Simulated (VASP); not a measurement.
Calculation: PBE GGA, VASP's PBE PAW potentials (set 64) (plane waves; VASP).

VASP input:

### INCAR
```
ALGO  =  Normal
EDIFF  =  1E-7
EDIFFG  =  -0.01
ENCUT  =  480
GGA  =  PE
IBRION  =  2
ISIF  =  2
ISMEAR  =  1
LASPH  =  .TRUE.
LCHARG  =  .FALSE.
LMAXMIX  =  4
LREAL  =  .FALSE.
LWAVE  =  .FALSE.
NELM  =  100
NSW  =  30
PREC  =  Accurate
SIGMA  =  0.1
SYSTEM  =  PdIn
```

File POSCAR:
```
PdIn
1.0
  3.3063622438   0.0000000000   0.0165318112
  0.0000000000   3.3063622438   0.0000000000
  0.0165318112   0.0000000000   3.3063622438
In Pd
1 1
Cart
  1.6614470275   1.6531811219   1.6614470275
  0.0000000000   0.0000000000   0.0000000000
```

**KPOINTS**
```
K-points
0
gamma
 10 10 10
0 0 0
```

POTCAR, in this order: In_d Pd (PBE.64 set). Program: vasp_std.

The resulting files:

### OSZICAR
```
       N       E                     dE             d eps       ncg     rms          rms(c)
DAV:   1     0.157301575256E+03    0.15730E+03   -0.10900E+04  5660   0.186E+03
DAV:   2    -0.155208970569E+01   -0.15885E+03   -0.15454E+03  5846   0.399E+02
DAV:   3    -0.880456088763E+01   -0.72525E+01   -0.72190E+01  6988   0.913E+01
DAV:   4    -0.893877516042E+01   -0.13421E+00   -0.13398E+00  6789   0.119E+01
DAV:   5    -0.894485594099E+01   -0.60808E-02   -0.60807E-02  8268   0.224E+00    0.600E+00
DAV:   6    -0.878584886466E+01    0.15901E+00   -0.39941E-01  6630   0.962E+00    0.282E+00
DAV:   7    -0.875458301970E+01    0.31266E-01   -0.72142E-02  7304   0.497E+00    0.127E+00
DAV:   8    -0.874816107097E+01    0.64219E-02   -0.22731E-02  6098   0.148E+00    0.375E-01
DAV:   9    -0.874745889429E+01    0.70218E-03   -0.18988E-03  7162   0.750E-01    0.542E-02
DAV:  10    -0.874746522895E+01   -0.63347E-05   -0.43878E-05  7273   0.100E-01    0.237E-02
DAV:  11    -0.874746663579E+01   -0.14068E-05   -0.53410E-06  6476   0.246E-02    0.278E-03
DAV:  12    -0.874746700764E+01   -0.37185E-06   -0.32769E-07  6914   0.659E-03    0.198E-03
DAV:  13    -0.874746689180E+01    0.11584E-06   -0.25079E-08  3553   0.194E-03    0.495E-04
DAV:  14    -0.874746683571E+01    0.56089E-07   -0.68552E-09  3231   0.134E-03
   1 F= -.87474668E+01 E0= -.87472510E+01  d E =-.874747E+01
```

**OUTCAR**
```
------------------------ aborting loop because EDIFF is reached ----------------------------------------
  FORCE on cell =-STRESS in cart. coord.  units (eV):
  Direction    XX          YY          ZZ          XY          YZ          ZX
  --------------------------------------------------------------------------------------
  Total        0.0633611      0.0536852      0.0633611      0.0000000      0.0000000     -0.0581404
  in kB        2.8086182      2.3797152      2.8086182      0.0000000      0.0000000     -2.5771987
  external PRESSURE =       2.6656506 kB  Pullay stress =       0.0000000 kB
  volume of cell :       36.14
      direct lattice vectors                 reciprocal lattice vectors
     3.306362244  0.000000000  0.016531811     0.302454761  0.000000000 -0.001512274
     0.000000000  3.306362244  0.000000000     0.000000000  0.302447199  0.000000000
     0.016531811  0.000000000  3.306362244    -0.001512274  0.000000000  0.302454761
 POSITION                                       TOTAL-FORCE (eV/Angst)
 -----------------------------------------------------------------------------------
      1.66145      1.65318      1.66145         0.000000      0.000000      0.000000
      0.00000      0.00000      0.00000        -0.000000      0.000000      0.000000
 -----------------------------------------------------------------------------------
    total drift:                                0.000000      0.000000     -0.000000
  FREE ENERGIE OF THE ION-ELECTRON SYSTEM (eV)
  ---------------------------------------------------
  free  energy   TOTEN  =        -8.7474668357 eV

  energy  without entropy=       -8.7468192437  energy(sigma->0) =       -8.74725097

 reached required accuracy - stopping structural energy minimisation
```
(Selected blocks of OUTCAR.)

OUTCAR:
```
 val. band max:       10.0610465702   @ k =   0.5000   0.4000   0.5000

 cond. band min:      10.1062161597   @ k =  -0.4000   0.5000   0.3000


 Fermi energy:        10.1062086930

 k-point     1 :       0.0000    0.0000    0.0000
  band No.  band energies     occupation
      1      -4.8555      2.00000
      2      -4.8555      2.00000
      3      -4.4863      2.00000
      4      -4.4828      2.00000
      5      -4.4791      2.00000
      6       0.2097      2.00000
      7       6.3374      2.00000
      8       6.3384      2.00000
      9       7.7943      2.00000
     10       7.8023      2.00000
     11       7.8100      2.00000
     12      14.1632      0.00000
     13      14.1852      0.00000
     14      14.2090      0.00000
     15      19.0455      0.00000

 k-point     2 :       0.1000    0.0000    0.0000
  band No.  band energies     occupation
      1      -4.8507      2.00000
      2      -4.8246      2.00000
      3      -4.4930      2.00000
      4      -4.4923      2.00000
      5      -4.4792      2.00000
      6       0.3643      2.00000
      7       6.3405      2.00000
      8       6.3628      2.00000
      9       7.6913      2.00000
     10       7.6924      2.00000
     11       7.7968      2.00000
     12      13.1342      0.00000
     13      14.4883      0.00000
     14      14.4896      0.00000
     15      19.4549      0.00000

 k-point     3 :       0.2000    0.0000    0.0000
  band No.  band energies     occupation
      1      -4.8381      2.00000
      2      -4.7439      2.00000
      3      -4.5170      2.00000
      4      -4.5169      2.00000
      5      -4.4728      2.00000
      6       0.8262      2.00000
      7       6.3480      2.00000
      8       6.3666      2.00000
      9       7.4310      2.00000
     10       7.4319      2.00000
     11       7.7804      2.00000
     12      11.3041     -0.00000
     13      15.3266      0.00000
     14      15.3269      0.00000
     15      19.6501      0.00000
...
```

Unless said otherwise, spin-orbit coupling is left out, though it shifts the bands of the heavy elements here.

The compound is PdIn in the CsCl type structure. This cell was strained or had an atom moved on purpose. The electron count is odd and the run is not spin-polarised, which forces a metal.
